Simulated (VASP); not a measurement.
Crystal: SnGeTe3.

```
Sn Ge Te
1.0
     3.72397    2.15003    6.77000
    -3.72397    2.15003    6.77000
     0.00000   -4.30007    6.77000
Sn Ge Te
2 2 6
Direct
  0.29094 0.29094 0.29094
  0.79094 0.79094 0.79094
  0.48946 0.48946 0.48946
  0.98946 0.98946 0.98946
  0.60171 0.20832 0.87874
  0.20832 0.87874 0.60171
  0.87874 0.60171 0.20832
  0.10171 0.37874 0.70832
  0.37874 0.70832 0.10171
  0.70832 0.10171 0.37874
```

The cell was built by a generator and needn't be a form met in nature.

- Program: VASP 6.6.1
- Task: relaxation of cell and atoms
- Functional: PBE
- Potentials or basis: VASP PAW PBE potentials, release 64 (Sn_d, Ge_d, Te)
- Cutoff: 520 eV
- k mesh: 6 × 6 × 6
- Occupations: gaussian, width 0.1 eV
- Spin: no spin polarisation

At the start: pressure 0.2 GPa; volume 32.52 Å³/atom.

Problem. How do energy, volume and symmetry change on relaxing?

Solution. Over 30 steps the energy falls by 3.7 meV/atom and the volume is 32.78 Å³/atom (+0.8 %); space group R3c (No. 161, to 0.05 Å).

Step by step:
| step | energy change (eV) | largest force (eV/Å) | pressure (GPa) | volume (Å³) |
| --- | --- | --- | --- | --- |
| 1 | 0.0000 | 0.1489 | 0.24 | 325.23 |
| 2 | -0.0059 | 0.1383 | -0.04 | 327.57 |
| 3 | -0.0073 | 0.1321 | -0.23 | 329.21 |
| 4 | -0.0122 | 0.1123 | -0.14 | 328.83 |
| 5 | -0.0183 | 0.0702 | 0.00 | 328.09 |
| 6 | -0.0142 | 0.1258 | 0.37 | 326.60 |
| 7 | -0.0194 | 0.0721 | 0.11 | 327.64 |
| 8 | -0.0228 | 0.0671 | 0.01 | 328.69 |
| 9 | -0.0265 | 0.0544 | -0.22 | 331.22 |
| 10 | -0.0293 | 0.0499 | -0.13 | 330.58 |
| 11 | -0.0317 | 0.0478 | 0.03 | 329.57 |
| 12 | -0.0319 | 0.0496 | 0.11 | 329.17 |
| 13 | -0.0332 | 0.0343 | 0.03 | 329.76 |
| 14 | -0.0336 | 0.0263 | -0.04 | 330.28 |
| 15 | -0.0340 | 0.0270 | 0.01 | 329.92 |
| 16 | -0.0345 | 0.0287 | 0.05 | 329.14 |
| 17 | -0.0340 | 0.0334 | 0.19 | 327.58 |
| 18 | -0.0346 | 0.0299 | 0.09 | 328.73 |
| 19 | -0.0348 | 0.0277 | 0.07 | 328.80 |
| 20 | -0.0353 | 0.0228 | 0.00 | 328.99 |
| 21 | -0.0351 | 0.0339 | -0.11 | 329.39 |
| 22 | -0.0354 | 0.0208 | -0.03 | 329.15 |
| 23 | -0.0356 | 0.0194 | -0.03 | 329.03 |
| 24 | -0.0363 | 0.0172 | -0.01 | 328.64 |
| 25 | -0.0368 | 0.0165 | 0.04 | 327.87 |
| 26 | -0.0369 | 0.0158 | -0.06 | 328.38 |
| 27 | -0.0369 | 0.0150 | 0.00 | 328.16 |
| 28 | -0.0369 | 0.0145 | -0.04 | 328.24 |
| 29 | -0.0370 | 0.0123 | -0.02 | 328.05 |
| 30 | -0.0371 | 0.0100 | -0.02 | 327.84 |

Final structure:
```cif
data_structure
_symmetry_space_group_name_H-M 'P 1'
_symmetry_Int_Tables_number 1
_cell_length_a 8.0563
_cell_length_b 8.0563
_cell_length_c 8.0563
_cell_angle_alpha 55.127
_cell_angle_beta 55.127
_cell_angle_gamma 55.127
_cell_volume 327.84
loop_
_atom_site_label
_atom_site_type_symbol
_atom_site_fract_x
_atom_site_fract_y
_atom_site_fract_z
_atom_site_occupancy
Sn1 Sn 0.29659 0.29659 0.29659 1
Sn2 Sn 0.79659 0.79659 0.79659 1
Ge1 Ge 0.48262 0.48262 0.48262 1
Ge2 Ge 0.98262 0.98262 0.98262 1
Te1 Te 0.59507 0.21388 0.88102 1
Te2 Te 0.21388 0.88102 0.59507 1
Te3 Te 0.88102 0.59507 0.21388 1
Te4 Te 0.09506 0.38102 0.71388 1
Te5 Te 0.38102 0.71388 0.09507 1
Te6 Te 0.71388 0.09507 0.38102 1
```

Cost: the PBE cell relaxation behind this (10 atoms in its input) needed 74 min on 4 MPI ranks of Intel Xeon Platinum 8488C (Sapphire Rapids). Command: `mpirun -np 4 vasp_std > vasp.out`. The host was shared, so the time is rough.
